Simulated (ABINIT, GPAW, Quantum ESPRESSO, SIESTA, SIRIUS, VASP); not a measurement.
## One calculation of ZrB, 6 ways

```xyz
2
Lattice="0.0000 2.3250 2.3250 2.3250 0.0000 2.3250 2.3250 2.3250 0.0000" Properties=species:S:1:pos:R:3 pbc="T T T"
Zr    0.0000    0.0000    0.0000
B     2.3250    2.3250    2.3250
```

Alike in all runs: task single point; functional PBEsol; k mesh 10 × 10 × 10; occupations fermi-dirac, width 0.05 eV; no spin polarisation; no spin-orbit coupling. Pressure is positive in compression and, in plane waves, holds the error of the finite cutoff.

```tsv
program and potentials	plane-wave cutoff (eV)	notes	band gap (eV)	pressure (GPa)
ABINIT, PseudoDojo NC SR PBEsol v0.4.1 standard	1034	-	no gap	29.33
VASP, PBE PAW files B, Zr_sv, 520 eV	520	potentials made for PBE	no gap	29.48
GPAW, PAW data sets generated for this functional	800	-	no gap	28.56
Quantum ESPRESSO, GBRV 1.5 PBEsol	612	-	no gap	29.09
SIRIUS, PseudoDojo 0.4.1 PBEsol standard (scalar relativistic)	1054	-	no gap	29.34
SIESTA, files PseudoDojo sr-pbesol-0.4.1-standard, DZP (energy shift 0.003 Ry; two zetas on semicore shells)	-	atomic basis	no gap	30.44
```

None finds a gap. The pressure spans 28.56 (GPAW, PAW data sets generated for this functional) to 30.44 GPa (SIESTA, files PseudoDojo sr-pbesol-0.4.1-standard, DZP (energy shift 0.003 Ry; two zetas on semicore shells)). The cell lies far from this level's equilibrium. Rows in atomic bases carry the error of their basis and grid, which can be large.

The functional is the same throughout but for its coding, so the spread measures potentials, basis and numerics; runs on potential files found faulty are left out.

Wall time with 2 atoms in the input: PBEsol single point in Quantum ESPRESSO, 9.3 s on 2 MPI ranks. The hosts were shared, so times are rough. Quantum ESPRESSO was version 7.5.
